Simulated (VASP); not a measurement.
**CaPd2N2 with AM05: from relaxation to properties**

Wanted: the relaxed cell of CaPd2N2 and its properties. The steps: rough relaxation of the start cell, relaxing cell and atoms (AM05), density, ELF and potential (AM05), bands along the symmetry lines (AM05), density of states (AM05), band structure (AM05 + SOC) and core levels (AM05). The cell is invented: it takes the structure of a Materials Project entry for CaRu2N2 (space group 12 there), with some of its atoms replaced by other elements, volume scaled by an estimate. It may not be a known or stable phase.

Calculated with VASP 6.6.1; AM05; plane waves and PAW (Pd, Ca_sv, N), in the first sound run; inputs show where later runs differ.

Report form: the programs' logs are mostly left out.

### 1. Set-up

Before any relaxation, the start is as follows. The structure is monoclinic, space group C2/m (No. 12). Conventional cell: a = 5.639 Å, b = 3.272 Å, c = 7.218 Å, α = 90.00°, β = 90.97°, γ = 90.00°. Pd has 3 N at 2.03 Å nearest. Ca has 6 N at 2.52 to 2.53 Å nearest. Nearest to N lie 3 Pd at 2.03 Å and 3 Ca at 2.52 to 2.53 Å. It derives from CaRu2N2. it takes the structure of a Materials Project entry for CaRu2N2 (space group 12 there), with some of its atoms replaced by other elements, volume scaled by an estimate. Farther neighbours and most contacts between anions are not listed.

Structure file:

```xyz
5
Lattice="2.8197 -1.6361 0.0000 2.8197 1.6361 0.0000 -0.1222 0.0000 7.2173" Properties=species:S:1:pos:R:3 pbc="T T T"
Pd    1.8013    0.0000    1.1699
Pd    3.7157    0.0000    6.0474
Ca   -0.0611    0.0000    3.6086
N     1.8278    0.0000    5.2913
N     3.6893    0.0000    1.9260
```

### 2. Rough relaxation of the start cell

The start is only an estimate, so a cheap relaxation brings it near a minimum before any careful run. AM05 is built from the electron gas and the surface model, and does well on lattice constants.

INCAR reads:

```
SYSTEM = CaPd2N2
PREC = Normal
ENCUT = 520
EDIFF = 1E-05
NELM = 60
ISMEAR = -1
SIGMA = 0.05
LREAL = .FALSE.
ALGO = Fast
GGA = AM
NBANDS = 26
LORBIT = 11
LWAVE = .FALSE.
LCHARG = .FALSE.
KPAR = 2
IBRION = 2
NSW = 40
ISIF = 3
EDIFFG = -0.04
```

POSCAR reads:

```
CaPd2N2
1.0
    2.8196560000     -1.6360520000      0.0000000000
    2.8196560000      1.6360520000      0.0000000000
   -0.1222230000      0.0000000000      7.2172510000
Pd Ca N
2 1 2
Direct
    0.3229385000      0.3229385000      0.1620950000
    0.6770615000      0.6770615000      0.8379050000
    0.0000000000      0.0000000000      0.5000000000
    0.3400055000      0.3400055000      0.7331410000
    0.6599945000      0.6599945000      0.2668590000
```

KPOINTS reads:

```
Automatic mesh
0
Gamma
6 6 3
0 0 0
```

Potentials, in the order of the species: Pd, Ca_sv and N (PBE family, release 64).

Started as:

```sh
$ mpirun -np 2 vasp_std
```

Elapsed: 2.7 min, on 2 MPI ranks of AMD EPYC 7R43, shared host; peak memory 0.31 GiB.

The k-mesh is coarse for a metal. This relaxation is a rough one on cheap settings, only to bring the start near its minimum. The PAW data sets were made with PBE, which is usual practice but a small mismatch for other functionals. The run keeps the 4 symmetry operations of its start, so it cannot find a distortion of lower symmetry.

The steps of the relaxation:

```
step  energy less that of the first step (eV)  largest force (eV/Å)  pressure (GPa)  volume (Å³)
   1                                   0.0000                1.0099           -0.86        66.59
   2                                  -0.1299                0.4294           -2.37        65.88
   3                                  -0.1547                0.1767           -3.03        65.29
   4                                  -0.1558                0.2204           -3.02        65.40
   5                                  -0.1684                0.2553            3.10        62.58
   6                                  -0.1763                0.2583            0.63        63.63
   7                                  -0.1885                0.0881            0.25        63.58
   8                                  -0.1908                0.1066            0.04        63.54
   9                                  -0.1908                0.1096            0.04        63.54
  10                                  -0.1927                0.0475            0.13        63.57
  11                                  -0.1928                0.0512            0.22        63.57
  12                                  -0.1928                0.0533            0.25        63.57
  13                                  -0.1931                0.0374           -0.37        63.81
  14                                  -0.1931                0.0417           -0.25        63.77
  15                                  -0.1936                0.0256           -0.21        63.76
```

```
     cell as run  before  after  change
           a (Å)   3.260  3.230  -0.9 %
           b (Å)   3.260  3.230  -0.9 %
           c (Å)   7.218  6.984  -3.2 %
           α (°)   90.84  90.19  -0.7 %
           β (°)   90.84  90.19  -0.7 %
           γ (°)   60.25  61.05  +1.3 %
volume (Å³/atom)   13.32  12.75  -4.2 %
```

The atoms that moved most (Å, as changes of fractional coordinates times the final cell):

| atom | dx | dy | dz | length |
| --- | --- | --- | --- | --- |
| N4 | -0.018 | 0.000 | -0.087 | 0.089 |
| N5 | 0.018 | 0.000 | 0.087 | 0.089 |
| Pd1 | 0.025 | 0.000 | -0.069 | 0.073 |
| Pd2 | -0.025 | 0.000 | 0.069 | 0.073 |

Final coordinates:

```xyz
5
Lattice="2.7822 -1.6406 0.0189 2.7822 1.6406 0.0189 -0.0746 0.0000 6.9841" Properties=species:S:1:pos:R:3 pbc="T T T"
Pd    1.8101    0.0000    1.0752
Pd    3.6797    0.0000    5.9466
Ca   -0.0373    0.0000    3.4920
N     1.8191    0.0000    5.0465
N     3.6707    0.0000    1.9753
```

This step gave:

| Item | Value |
| --- | --- |
| electrons | 40 |
| bands | 26 |
| irreducible k-points | 34 |
| symmetry operations | 4 |
| free energy (TOTEN) | -29.93 eV |
| energy at zero smearing | -29.91 eV |
| Fermi energy | 7.813 eV |
| pressure | -0.2132 GPa |
| metallic | yes |
| SCF cycles over all ionic steps | 109 |

It ends with a largest force of 0.026 eV/Å and a pressure of -0.21 GPa.

### 3. Relaxing cell and atoms (AM05)

Properties are meant for the cell that this level of theory prefers, so cell and atoms are relaxed first (ISIF = 3) until forces and stress are small; EDIFFG sets the threshold.

INCAR reads:

```
SYSTEM = CaPd2N2
PREC = Accurate
ENCUT = 520
EDIFF = 1E-06
NELM = 100
ISMEAR = -1
SIGMA = 0.05
LREAL = .FALSE.
ALGO = Normal
GGA = AM
NBANDS = 26
LORBIT = 11
LWAVE = .FALSE.
LCHARG = .FALSE.
KPAR = 2
IBRION = 2
NSW = 60
ISIF = 3
EDIFFG = -0.01
```

POSCAR reads:

```
CaPd2N2
1.0
    2.7821895620     -1.6405947367      0.0188611972
    2.7821895620      1.6405947367      0.0188611972
   -0.0746107821      0.0000000000      6.9840706958
Pd Ca N
2 1 2
Direct
    0.3273414827      0.3273414827      0.1521884312
    0.6726585173      0.6726585173      0.8478115688
    0.0000000000      0.0000000000      0.5000000000
    0.3365836887      0.3365836887      0.7207489604
    0.6634163113      0.6634163113      0.2792510396
```

KPOINTS reads:

```
Automatic mesh
0
Gamma
8 8 3
0 0 0
```

Started as:

```sh
$ mpirun -np 2 vasp_std
```

Run time: 5.6 min. Hardware: 2 MPI ranks; peak memory 0.44 GiB; 11 min of CPU time.

Step by step:

```csv
step,energy less that of the first step (eV),largest force (eV/Å),pressure (GPa),volume (Å³)
1,0.0000,0.1488,-0.57,63.76
2,-0.0021,0.0546,0.73,63.34
3,-0.0022,0.0611,0.59,63.40
4,-0.0041,0.0487,0.19,63.58
5,-0.0045,0.0634,-0.07,63.71
6,-0.0051,0.0410,-0.09,63.69
7,-0.0056,0.0589,-0.11,63.66
8,-0.0060,0.0400,0.14,63.58
9,-0.0062,0.0224,0.41,63.48
10,-0.0064,0.0059,0.23,63.55
11,-0.0064,0.0092,0.12,63.60
12,-0.0065,0.0074,0.02,63.63
```

```
     cell as run  before  after  change
           a (Å)   3.230  3.246  +0.5 %
           b (Å)   3.230  3.246  +0.5 %
           c (Å)   6.984  6.975  -0.1 %
           α (°)   90.19  90.03  -0.2 %
           β (°)   90.19  90.03  -0.2 %
           γ (°)   61.05  59.98  -1.7 %
volume (Å³/atom)   12.75  12.73  -0.2 %
```

The atoms that moved most (Å, as changes of fractional coordinates times the final cell):

```
atom      dx     dy      dz  length
 Pd2  -0.034  0.000  -0.010   0.035
 Pd1   0.034  0.000   0.010   0.035
  N4  -0.018  0.000  -0.002   0.018
  N5   0.018  0.000   0.002   0.018
```

Final coordinates:

```xyz
5
Lattice="2.8110 -1.6225 0.0238 2.8110 1.6225 0.0238 -0.0631 0.0000 6.9749" Properties=species:S:1:pos:R:3 pbc="T T T"
Pd    1.8645    0.0000    1.0871
Pd    3.6945    0.0000    5.9355
Ca   -0.0315    0.0000    3.4875
N     1.8288    0.0000    5.0412
N     3.7302    0.0000    1.9814
```

This step gave:

| Quantity | Value |
| --- | --- |
| irreducible k-points | 57 |
| free energy (TOTEN) | -29.98 eV |
| energy at zero smearing | -29.97 eV |
| Fermi energy | 7.777 eV |
| pressure | 0.02213 GPa |
| SCF cycles over all ionic steps | 83 |

It ends with a largest force of 0.007 eV/Å and a pressure of 0.02 GPa.

### 4. Density, ELF and potential (AM05)

A single point on the relaxed cell gives a clean self-consistent state, with density, ELF and potential written out.

Edit INCAR of step 3 so:

```diff
@@ -13,7 +13,5 @@
 LWAVE = .FALSE.
-LCHARG = .FALSE.
-KPAR = 2
-IBRION = 2
-NSW = 60
-ISIF = 3
-EDIFFG = -0.01
+LCHARG = .TRUE.
+ISIF = 2
+LELF = .TRUE.
+LVHAR = .TRUE.
```

POSCAR reads:

```
CaPd2N2
1.0
    3.2457676800      0.0000000000      0.0000000000
   -1.6228838400      2.8109172700      0.0000000000
    0.0000000000      0.0000000000      6.9751935000
Pd Ca N
2 1 2
Direct
    0.3333333330      0.6666666670      0.1535780480
    0.6666666670      0.3333333330      0.8464219520
    0.0000000000      0.0000000000      0.5000000000
    0.3333333330      0.6666666670      0.7204807330
    0.6666666670      0.3333333330      0.2795192670
```

KPOINTS reads:

```
Automatic mesh
0
Gamma
8 8 4
0 0 0
```

The cell reached was symmetrised within 0.01 Å before this step, which raises the operations from 4 to 12, which the run then keeps.

Started as:

```sh
$ mpirun -np 2 vasp_std
```

Wall time 37 s (2 MPI ranks); peak memory 0.27 GiB; 72 s of CPU time.

This step gave:

* SCF cycles: 14
* irreducible k-points: 35
* symmetry operations: 12
* Fermi energy: 7.767 eV
* pressure: -0.04015 GPa

Valence electrons inside each PAW sphere by angular momentum. Sphere charges, by row:

```csv
atom,s (e),p (e),d (e),tot (e)
Pd1,0.469,0.623,8.433,9.524
Pd2,0.469,0.623,8.433,9.524
Ca3,2.042,5.88,0.409,8.33
N4,1.261,2.317,0,3.578
N5,1.261,2.317,0,3.578
```

ELF in the ac plane of the cell as run, not the conventional one, at fractional y = 0.333, with atoms of Pd and N within 0.2 Å of it. It is the smooth field of the valence electrons, not physical close to the nuclei.

Ten even steps from '0' (0.00) to '9' (0.89), each cell a mean:
```
22222222233333322
21111122211111222
21111122100000022
22222222100000012
23343222200000122
34555432222112222
35565432233433322
34444432223333222
12222211122222111
01111100011111000
12332100000000000
23444310001211001
13443210124553201
11121101368988531
10000014799999863
31111136899889985
32112247886347886
32222247886346886
22332235788888874
22333223467887642
22222222234443321
22222221111111111
22222222111111112
22222222222222222
```
Columns run along a (3.2 Å), rows up along c (7.0 Å). Atoms in or near the plane, at fractional coordinates: Pd at (0.67, 0.85), N at (0.67, 0.28).

Electrostatic potential energy in the ac plane of the cell as run, not the conventional one, at fractional y = 0.333, with atoms of Pd and N within 0.2 Å of it. With pseudopotentials it is smooth inside the atoms' cores, unlike the true potential.

Ten even steps from '0' (-61 eV) to '9' (2 eV), each cell a mean:
```
99999999865555789
99999997531112368
99999985200000136
89999985200000036
99999986310000147
99999998642223478
99999999887667899
99999999999999999
99999999999999999
99889999999999999
88888899999999999
88878889999999999
88888889999999999
98888999999999999
99999999998889999
99999999863224799
99999999721321489
99999999731221489
98888899864335799
88777899998889999
98777899999999999
98888899999999999
99999999999999999
99999999999999999
```
Columns run along a (3.2 Å; values clipped at the 3rd and 97th percentile), rows up along c (7.0 Å). Atoms in or near the plane, at fractional coordinates: Pd at (0.67, 0.85), N at (0.67, 0.28).

Valence density in the ac plane of the cell as run, not the conventional one, at fractional y = 0.333, with atoms of Pd and N within 0.2 Å of it. It is the smooth field of the valence electrons, not physical close to the nuclei.

Values in e/Å³, 24 rows by 14 columns, each cell a mean:
```
0.2 0.2 0.1 0.1 0.2 0.2 0.4 0.6 1.0 1.2 1.1 0.8 0.5 0.3
0.2 0.2 0.1 0.1 0.2 0.4 0.7 1.4 2.2 2.8 2.6 1.8 1.0 0.5
0.3 0.2 0.2 0.2 0.3 0.5 1.3 2.5 3.9 4.9 4.5 3.2 1.9 0.8
0.4 0.3 0.2 0.2 0.3 0.6 1.5 2.9 4.5 5.7 5.2 3.7 2.1 1.0
0.4 0.3 0.3 0.3 0.4 0.6 1.2 2.1 3.3 4.2 3.9 2.8 1.6 0.8
0.4 0.4 0.4 0.4 0.4 0.5 0.7 1.2 1.8 2.3 2.1 1.5 0.9 0.5
0.3 0.4 0.4 0.4 0.4 0.4 0.4 0.5 0.7 0.9 0.8 0.6 0.4 0.4
0.3 0.3 0.4 0.3 0.3 0.3 0.2 0.2 0.3 0.3 0.3 0.3 0.2 0.2
0.2 0.3 0.3 0.3 0.2 0.2 0.2 0.1 0.1 0.1 0.1 0.1 0.1 0.2
0.2 0.3 0.3 0.3 0.2 0.1 0.1 0.1 0.1 0.1 0.1 0.1 0.1 0.1
0.2 0.4 0.4 0.4 0.3 0.2 0.1 0.1 0.1 0.1 0.1 0.1 0.1 0.1
0.3 0.5 0.6 0.5 0.3 0.2 0.1 0.1 0.1 0.1 0.1 0.1 0.1 0.2
0.3 0.4 0.5 0.4 0.3 0.2 0.1 0.1 0.2 0.2 0.2 0.1 0.1 0.2
0.2 0.2 0.3 0.2 0.2 0.2 0.2 0.3 0.4 0.4 0.4 0.3 0.2 0.2
0.2 0.2 0.2 0.2 0.2 0.2 0.3 0.6 0.9 1.1 1.0 0.7 0.5 0.3
0.2 0.2 0.1 0.2 0.2 0.3 0.6 1.2 2.1 2.8 2.5 1.7 0.9 0.4
0.3 0.2 0.2 0.2 0.3 0.4 0.9 1.8 3.0 3.6 3.4 2.5 1.3 0.6
0.4 0.3 0.3 0.3 0.3 0.5 0.9 1.8 2.9 3.4 3.2 2.4 1.3 0.6
0.4 0.5 0.5 0.5 0.4 0.5 0.7 1.2 1.9 2.4 2.2 1.5 0.9 0.5
0.4 0.6 0.7 0.6 0.5 0.4 0.4 0.6 0.8 0.9 0.9 0.7 0.5 0.4
0.4 0.5 0.6 0.6 0.5 0.3 0.3 0.3 0.3 0.3 0.3 0.3 0.3 0.3
0.3 0.4 0.4 0.4 0.3 0.3 0.2 0.2 0.2 0.2 0.2 0.2 0.2 0.2
0.2 0.2 0.3 0.2 0.2 0.2 0.2 0.2 0.2 0.2 0.2 0.2 0.2 0.2
0.2 0.2 0.2 0.2 0.2 0.2 0.2 0.3 0.3 0.4 0.3 0.3 0.2 0.2
```
Columns run along a (3.2 Å), rows up along c (7.0 Å). Atoms in or near the plane, at fractional coordinates: Pd at (0.67, 0.85), N at (0.67, 0.28).

The pressure is -0.04 GPa and the largest force 0.017 eV/Å.

### 5. Bands along the symmetry lines (AM05)

Levels along the symmetry lines show where the bands peak and cross; KPOINTS_OPT computes them in the converged potential.

INCAR reads:

```
SYSTEM = CaPd2N2
PREC = Accurate
ENCUT = 520
EDIFF = 1E-06
NELM = 100
ISMEAR = -1
SIGMA = 0.05
LREAL = .FALSE.
ALGO = Normal
GGA = AM
NBANDS = 35
LORBIT = 11
LWAVE = .FALSE.
LCHARG = .FALSE.
KPAR = 2
```

POSCAR is that of step 4.

KPOINTS is that of step 4.

KPOINTS_OPT reads:

```
Line mode
16
Line-mode
Reciprocal
  0.00000000   0.00000000   0.00000000 GAMMA
  0.50000000   0.00000000   0.00000000 M

  0.50000000   0.00000000   0.00000000 M
  0.33333333   0.33333333   0.00000000 K

  0.33333333   0.33333333   0.00000000 K
  0.00000000   0.00000000   0.00000000 GAMMA

  0.00000000   0.00000000   0.00000000 GAMMA
  0.00000000   0.00000000   0.50000000 A

  0.00000000   0.00000000   0.50000000 A
  0.50000000   0.00000000   0.50000000 L

  0.50000000   0.00000000   0.50000000 L
  0.33333333   0.33333333   0.50000000 H

  0.33333333   0.33333333   0.50000000 H
  0.00000000   0.00000000   0.50000000 A

  0.50000000   0.00000000   0.50000000 L
  0.50000000   0.00000000   0.00000000 M

  0.33333333   0.33333333   0.00000000 K
  0.33333333   0.33333333   0.50000000 H
```

Started as:

```sh
$ mpirun -np 2 vasp_std
```

Wall time 2.3 min (2 MPI ranks); peak memory 0.44 GiB; 4.6 min of CPU time.

Spin-orbit coupling is off here; it would split degenerate levels.

Numbers from this step:

```
bands        : 35
Fermi energy : 7.768 eV
pressure     : -0.03775 GPa
```

Electronic bands along the path, in eV, zero at the Fermi level; # counts the bands kept:

| point | #12 | #13 | #14 | #15 | #16 | #17 | #18 | #19 |
| --- | --- | --- | --- | --- | --- | --- | --- | --- |
| Γ | 0.00 | 0.21 | 0.84 | 0.84 | 1.19 | 1.19 | 3.51 | 4.99 |
| 0.53 of the way | -1.65 | -0.56 | 0.46 | 0.57 | 0.94 | 2.04 | 3.71 | 5.09 |
| M | -1.96 | -1.66 | -0.97 | -0.32 | 0.48 | 3.14 | 4.41 | 5.52 |
| 0.47 of the way | -2.28 | -1.88 | -0.86 | -0.38 | 0.69 | 3.56 | 4.60 | 5.77 |
| K | -2.53 | -2.11 | -0.33 | -0.33 | 0.50 | 4.67 | 4.67 | 5.70 |
| 0.53 of the way | -1.81 | -0.93 | 0.49 | 0.55 | 1.04 | 2.14 | 4.24 | 4.30 |
| Γ | 0.00 | 0.21 | 0.84 | 0.84 | 1.19 | 1.19 | 3.51 | 4.99 |
| 0.47 of the way | -0.54 | 0.62 | 0.62 | 0.88 | 1.41 | 1.41 | 3.55 | 4.43 |
| A | -0.84 | 0.46 | 0.46 | 1.43 | 1.57 | 1.57 | 3.62 | 3.86 |
| 0.47 of the way | -1.05 | -0.83 | 0.47 | 0.60 | 0.93 | 2.12 | 3.73 | 4.69 |
| L | -2.19 | -1.47 | -1.01 | -0.66 | 0.81 | 3.16 | 4.09 | 5.12 |
| 0.47 of the way | -2.35 | -2.07 | -0.97 | -0.06 | 0.61 | 3.48 | 4.69 | 5.24 |
| H | -2.69 | -1.97 | -0.28 | -0.28 | 0.31 | 4.52 | 4.52 | 6.13 |
| 0.47 of the way | -1.58 | -1.36 | -0.05 | 0.64 | 0.76 | 2.44 | 4.19 | 4.30 |
| A | -0.84 | 0.46 | 0.46 | 1.43 | 1.57 | 1.57 | 3.62 | 3.86 |
| jump to L | -2.19 | -1.47 | -1.01 | -0.66 | 0.81 | 3.16 | 4.09 | 5.12 |
| 0.47 of the way | -2.07 | -1.56 | -0.99 | -0.53 | 0.69 | 3.16 | 4.20 | 5.30 |
| M | -1.96 | -1.66 | -0.97 | -0.32 | 0.48 | 3.14 | 4.41 | 5.52 |
| jump to K | -2.53 | -2.11 | -0.33 | -0.33 | 0.50 | 4.67 | 4.67 | 5.70 |
| 0.47 of the way | -2.59 | -2.05 | -0.31 | -0.31 | 0.41 | 4.59 | 4.59 | 5.92 |
| H | -2.69 | -1.97 | -0.28 | -0.28 | 0.31 | 4.52 | 4.52 | 6.13 |

Of the projections kept (Pd, Ca, N), the largest for each band there; the rest of the weight can lie on other orbitals:

```csv
point,#12,#13,#14,#15,#16,#17,#18,#19
Γ,Pd 0.52,Pd 0.52,Pd 0.53,Pd 0.53,N 0.53,N 0.53,Ca 0.75,Pd 0.52
M,Pd 0.74,Pd 0.94,Pd 0.64,Pd 0.61,Pd 0.65,Ca 0.60,Pd 0.77,Pd 0.59
K,Pd 0.95,Pd 0.78,Pd 0.74,Pd 0.74,Pd 0.75,Ca 0.66,Ca 0.66,Pd 0.56
Γ,Pd 0.52,Pd 0.52,Pd 0.53,Pd 0.53,N 0.53,N 0.53,Ca 0.75,Pd 0.52
A,Pd 0.65,Pd 0.46,Pd 0.46,N 0.65,Pd 0.53,Pd 0.53,Ca 0.71,N 0.43
L,Pd 0.78,Pd 0.83,N 0.52,Pd 0.63,Pd 0.63,Ca 0.53,Pd 0.61,Pd 0.76
```

There is no gap at this level.

### 6. Density of states (AM05)

Here the states are counted by energy and projected on the atoms. The mesh is finer than in the run before.

Edit INCAR of step 5 so:

```diff
@@ -5,3 +5,3 @@
 NELM = 100
-ISMEAR = -1
+ISMEAR = -5
 SIGMA = 0.05
@@ -15 +15,2 @@
 KPAR = 2
+NEDOS = 2001
```

POSCAR is that of step 5.

KPOINTS reads:

```
Automatic mesh
0
Gamma
12 12 5
0 0 0
```

Started as:

```sh
$ mpirun -np 2 vasp_std
```

Run time: 99 s. Hardware: 2 MPI ranks; peak memory 0.52 GiB; 3.3 min of CPU time.

With tetrahedra the forces and stress of a metal are not exact derivatives of the energy.

Numbers from this step:

* SCF cycles: 15
* irreducible k-points: 81
* free energy (TOTEN): -29.97 eV
* Fermi energy: 7.811 eV
* pressure: -0.1078 GPa
* DOS at the Fermi level: 2.471 states/eV/cell

The density of states has structure finer than the step of the table below, so its rows give means over 0.5 eV, whole bins alone (the curve runs from -12.0 to 4.72 eV). Peaks (eV: height): total -5.53: 10.5, -5.32: 11.0, -3.92: 18.7, -2.54: 13.4; Pd d -3.92: 15.9, -3.76: 7.61, -2.54: 11.5, -2.39: 6.66; N p -5.90: 2.11, -5.72: 2.12, -5.53: 2.52, -5.32: 2.50; Ca d 0.60: 0.211, 3.16: 0.638, 3.80: 1.56, 4.47: 1.44.

States under -12.0 eV and over 4.7 eV are left out. Density of states against energy, zero at the Fermi level; means over each step; values in states/eV/cell:

```
energy (eV)   total    Pd d      N p     Ca d
       -7.5       0       0        0        0
       -7.0  0.0403  0.0140  0.00893   4.9e-4
       -6.5    3.81    1.54    0.857   0.0363
       -6.0    5.10    2.46     1.16   0.0266
       -5.5    8.68    4.56     2.04   0.0935
       -5.0    4.19    1.68     1.04   0.0601
       -4.5    2.16   0.716    0.630   0.0484
       -4.0    5.95    4.72    0.267   0.0454
       -3.5    4.56    3.67    0.187   0.0329
       -3.0    2.45    1.91    0.209   0.0263
       -2.5    6.54    5.25    0.413   0.0783
       -2.0    4.39    2.79    0.549    0.109
       -1.5    1.98   0.994    0.395   0.0596
       -1.0    2.05   0.927    0.483   0.0566
       -0.5    2.73    1.30    0.625   0.0648
        0.0    2.62    1.23    0.641   0.0604
        0.5    4.47    2.20     1.18    0.125
        1.0    2.31    1.01    0.740   0.0387
        1.5   0.593   0.191    0.187  0.00809
        2.0   0.598   0.149    0.125   0.0188
        2.5   0.572   0.128   0.0753   0.0398
        3.0    1.09   0.193    0.101    0.250
        3.5    1.83   0.201    0.193    0.663
        4.0    2.51   0.223    0.285    0.883
```

Force by atom:

```csv
atom,x (eV/Å),y (eV/Å),z (eV/Å),size
Pd1,0.0000,0.0000,-0.0529,0.0529
Pd2,0.0000,0.0000,0.0529,0.0529
Ca3,0.0000,0.0000,0.0000,0.0000
N4,0.0000,0.0000,-0.0238,0.0238
N5,0.0000,0.0000,0.0238,0.0238
```

The finer mesh and the other smearing move the Fermi level by +0.04 eV from the 8×8×4 run, a small shift, which tests the Fermi level alone. Of the states within 0.3 eV of the Fermi level, the largest shares in the PAW spheres are Pd d 47 % and N p 24 %. The rest lies in smaller channels or between the spheres.

(Continued in part 2 of 2.)

[Lines on the potential files, build, host, timing and source positions are cut from VASP's logs without a mark.]

[Logs are printed without paths, hosts, clocks, repeated set-up lines and the standing remarks that a program may print on its own settings, such as how far it seeks lower states.]

[Hosts, paths, dates, database ids (printed as entryN), source tags and the programs' standing remarks are cut or masked in the printed files.]

[A measured line is paired with the nearest computed mode of its activity, which favours agreement.]

[In band tables of VASP the shares of atoms and orbitals are scaled to a sum of 1 inside the atoms' spheres.]
